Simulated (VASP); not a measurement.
# LiF (Fm-3m) in VASP: single point with PBE

Aim: the single point of LiF with PBE.

All numbers are computed with VASP 6.6.1; they aren't measurements. Logs are shortened: lines on timing, memory, paths and dates and some standing lists are left out, and cuts for length are marked.

## (1) Starting point

It takes space group Fm-3m (No. 225, cubic). Conventional cell: a = 4.067 Å, b = 4.067 Å, c = 4.067 Å, α = 90.00°, β = 90.00°, γ = 90.00°. Around Li (site symmetry m-3m) lie 6 F at 2.03 Å. Around F (site symmetry m-3m) lie 6 Li at 2.03 Å.

The cell was built by a generator and needn't be a form met in nature.

## (2) Single point, PBE

The input, INCAR:

```
SYSTEM = LiF
ALGO = Normal
EDIFF = 1E-6
ENCUT = 520
GGA = PE
ISIF = 2
ISMEAR = -1
LASPH = .True.
LCHARG = .True.
LELF = .True.
LREAL = .False.
LVHAR = .True.
LWAVE = .False.
NBANDS = 30
NELM = 100
PREC = Accurate
SIGMA = 0.01
```

The input, KPOINTS:

```
k-points
0
Gamma
  2 2 2
  0 0 0
```

The input, POSCAR:

```
LiF
1.0
    4.0674828200      0.0000000000      0.0000000000
    0.0000000000      4.0674828200      0.0000000000
    0.0000000000      0.0000000000      4.0674828200
Li F
4 4
Direct
    0.0000000000      0.0000000000      0.0000000000
    0.0000000000      0.5000000000      0.5000000000
    0.5000000000      0.0000000000      0.5000000000
    0.5000000000      0.5000000000      0.0000000000
    0.0000000000      0.0000000000      0.5000000000
    0.0000000000      0.5000000000      0.0000000000
    0.5000000000      0.0000000000      0.0000000000
    0.5000000000      0.5000000000      0.5000000000
```

Potentials or basis: VASP PAW PBE potentials, release 64 (Li_sv, F).

On the command line:

```console
> cat potpaw_PBE.64/Li_sv/POTCAR potpaw_PBE.64/F/POTCAR > POTCAR
> mpirun -np 1 vasp_std > vasp.out
```

OUTCAR:

```text
SYSTEM = LiF
   EDIFF = 1E-6
   ENCUT = 520
   GGA = PE
   ISIF = 2
   ISMEAR = -1
   LASPH = .True.
   LREAL = .False.
   NELM = 100
   PREC = Accurate

 ion  position               nearest neighbor table
   1  0.000  0.000  0.000-   5 2.03   6 2.03   7 2.03   5 2.03   6 2.03   7 2.03
   2  0.000  0.500  0.500-   5 2.03   6 2.03   8 2.03   6 2.03   5 2.03   8 2.03
   3  0.500  0.000  0.500-   5 2.03   7 2.03   8 2.03   7 2.03   8 2.03   5 2.03
   4  0.500  0.500  0.000-   6 2.03   7 2.03   8 2.03   8 2.03   7 2.03   6 2.03
   5  0.000  0.000  0.500-   1 2.03   2 2.03   3 2.03   1 2.03   2 2.03   3 2.03
   6  0.000  0.500  0.000-   1 2.03   2 2.03   4 2.03   2 2.03   1 2.03   4 2.03
   7  0.500  0.000  0.000-   1 2.03   3 2.03   4 2.03   3 2.03   4 2.03   1 2.03
   8  0.500  0.500  0.500-   2 2.03   3 2.03   4 2.03   4 2.03   3 2.03   2 2.03

  LATTYP: Found a simple cubic cell.
 ALAT       =     4.0674828200

  Lattice vectors:

 A1 = (   4.0674828200,   0.0000000000,   0.0000000000)
 A2 = (   0.0000000000,   4.0674828200,   0.0000000000)
 A3 = (   0.0000000000,   0.0000000000,   4.0674828200)

Analysis of symmetry for initial positions (statically):
=====================================================================
 Subroutine PRICEL returns following result:

  LATTYP: Found a face centered cubic cell.
 ALAT       =     4.0674828200

  Lattice vectors:

 A1 = (   2.0337414100,  -2.0337414100,   0.0000000000)
 A2 = (   2.0337414100,   0.0000000000,   2.0337414100)
 A3 = (   0.0000000000,  -2.0337414100,   2.0337414100)

   4 primitive cells build up your supercell.

 Routine SETGRP: Setting up the symmetry group for a
 simple cubic supercell.

 Subroutine GETGRP returns: Found 48 space group operations
 (whereof 48 operations were pure point group operations)
 out of a pool of 48 trial point group operations.

The static configuration has the point symmetry O_h .

Analysis of symmetry for dynamics (positions and initial velocities):
=====================================================================
 Subroutine PRICEL returns following result:

  LATTYP: Found a face centered cubic cell.
 ALAT       =     4.0674828200

  Lattice vectors:

 A1 = (   2.0337414100,  -2.0337414100,   0.0000000000)
 A2 = (   2.0337414100,   0.0000000000,   2.0337414100)
 A3 = (   0.0000000000,  -2.0337414100,   2.0337414100)
[... 90 lines left out ...]
   LREAL  =      F    real-space projection
   EDIFFG = 0.1E-04   stopping-criterion for IOM
   NSW    =      0    number of steps for IOM
   IBRION =     -1    ionic relax: 0-MD 1-quasi-New 2-CG
   NFREE  =      0    steps in history (QN), initial steepest desc. (CG)
   ISIF   =      2    stress and relaxation
   ISYM   =      2    0-nonsym 1-usesym 2-fastsym
   POTIM  = 0.5000    time-step for ionic-motion
   TEBEG  =    0.0;   TEEND  =   0.0 temperature during run
   PSTRESS=    0.0 pullay stress
   NELECT =      40.0000    total number of electrons
   NUPDOWN=      -1.0000    fix difference up-down
   EMIN   =  10.00;   EMAX   =-10.00  energy-range for DOS
   EFERMI =   0.00;   METHOD = LEGACY
   ISMEAR =    -1;   SIGMA  =   0.01  broadening in eV -4-tet -1-fermi 0-gaus
   EFERMI_NEDOS =   21; number of points for ismear=-14 and -15
   IALGO  =     38    algorithm
   IMIX   =      4    mixing-type and parameters
     AMIX     =   0.40;   BMIX     =  1.00
     AMIX_MAG =   1.60;   BMIX_MAG =  1.00
  volume/ion in A,a.u.               =       8.41        56.77
  Fermi-wavevector in a.u.,A,eV,Ry     =   1.376477  2.601165 25.778825  1.894690
  Thomas-Fermi vector in A             =   2.501719
   LORBIT       =      0    0 simple, 1 ext, 2 COOP (PROOUT), +10 PAW based schemes
   GGA     = PE    functional components
   LHFCALC =     F    Hartree Fock is set to
   AEXX    =    0.0000 exact exchange contribution
   IVDW    =     0    specifies the selected vdW correction
   LEPSILON=     F    determine dielectric tensor
   LRPA    =     F    only Hartree local field effects (RPA)
 non-spin polarized calculation
  energy-cutoff  :      520.00
  volume of cell :       67.29
 maximum number of plane-waves:      1856
   NGX = 15   NGY = 15   NGZ = 15

 number of electron      39.9999955 magnetization

 Free energy of the ion-electron system (eV)
  ---------------------------------------------------
  ext. energy  EPLUGINS =         0.00000000
  ---------------------------------------------------
  free energy    TOTEN  =       -38.53748923 eV

  energy without entropy =      -38.53748923  energy(sigma->0) =      -38.53748923

 E-fermi :  -0.8528     XC(G=0):  -9.8390

 val. band max:       -1.1841367343   @ k =   0.0000   0.0000   0.0000
 cond. band min:       7.6426055205   @ k =   0.0000   0.0000   0.0000
 fundamental gap:      8.8267422549
 Fermi energy:        -0.8527907438

 k-point     1 :       0.0000    0.0000    0.0000
  band No.  band energies     occupation
      1     -42.1822      2.00000
      2     -42.1173      2.00000
      3     -42.1173      2.00000
      4     -42.1173      2.00000
      5     -21.0797      2.00000
      6     -20.4226      2.00000
[... 121 lines left out ...]
     29      17.4693      0.00000
     30      17.4693      0.00000

------------------------ aborting loop because EDIFF is reached ----------------------------------------

  FORCE on cell =-STRESS in cart. coord.  units (eV):
  Direction    XX          YY          ZZ          XY          YZ          ZX
  --------------------------------------------------------------------------------------
  -------------------------------------------------------------------------------------
  Total       -0.1015004     -0.1015004     -0.1015004     -0.0000000      0.0000000     -0.0000000
  in kB       -2.4165797     -2.4165797     -2.4165797     -0.0000000      0.0000000     -0.0000000
  external PRESSURE =      -2.4165797 kB  Pullay stress =       0.0000000 kB

 VOLUME and BASIS-vectors are now :
 -----------------------------------------------------------------------------
  energy-cutoff  :      520.00
  volume of cell :       67.29
      direct lattice vectors                 reciprocal lattice vectors
     4.067482820  0.000000000  0.000000000     0.245852298  0.000000000  0.000000000
     0.000000000  4.067482820  0.000000000     0.000000000  0.245852298  0.000000000
     0.000000000  0.000000000  4.067482820     0.000000000  0.000000000  0.245852298

 POSITION                                       TOTAL-FORCE (eV/Angst)
 -----------------------------------------------------------------------------------
      0.00000      0.00000      0.00000        -0.000000      0.000000     -0.000000
      0.00000      2.03374      2.03374         0.000000      0.000000      0.000000
      2.03374      0.00000      2.03374        -0.000000      0.000000     -0.000000
      2.03374      2.03374      0.00000         0.000000      0.000000     -0.000000
      0.00000      0.00000      2.03374         0.000000      0.000000     -0.000000
      0.00000      2.03374      0.00000         0.000000      0.000000     -0.000000
      2.03374      0.00000      0.00000        -0.000000      0.000000      0.000000
      2.03374      2.03374      2.03374        -0.000000     -0.000000      0.000000
 -----------------------------------------------------------------------------------
    total drift:                                0.000000     -0.000000      0.000000

  FREE ENERGIE OF THE ION-ELECTRON SYSTEM (eV)
  ---------------------------------------------------
  free  energy   TOTEN  =       -38.5374892344 eV

  energy  without entropy=      -38.5374892344  energy(sigma->0) =      -38.53748923
```

stdout:

```text
POSCAR found type information on POSCAR LiF
 POSCAR found :  2 types and       8 ions
 scaLAPACK will be used
 LDA part: xc-table for (Slater+PW92), standard interpolation
 POSCAR, INCAR and KPOINTS ok, starting setup
 FFT: planning ... GRIDC
 FFT: planning ... GRID_SOFT
 FFT: planning ... GRID
 WAVECAR not read
 entering main loop
```

Run time: 9.8 s. Hardware: 1 thread of Intel Xeon Platinum 8259CL at 2.50GHz (Skylake/Cascade Lake), shared host; peak memory 0.16 GiB.

Results:

```
Free energy            : -38.5375 eV
Band gap on the k mesh : 8.83 eV
```

Caveat: the k mesh is coarse (spacing up to 0.77 Å⁻¹), so the values aren't converged; the cutoff is under 1.25 times the usual one of these potentials, so pressure, stress and relaxed cells hold a basis-set (Pulay) error.
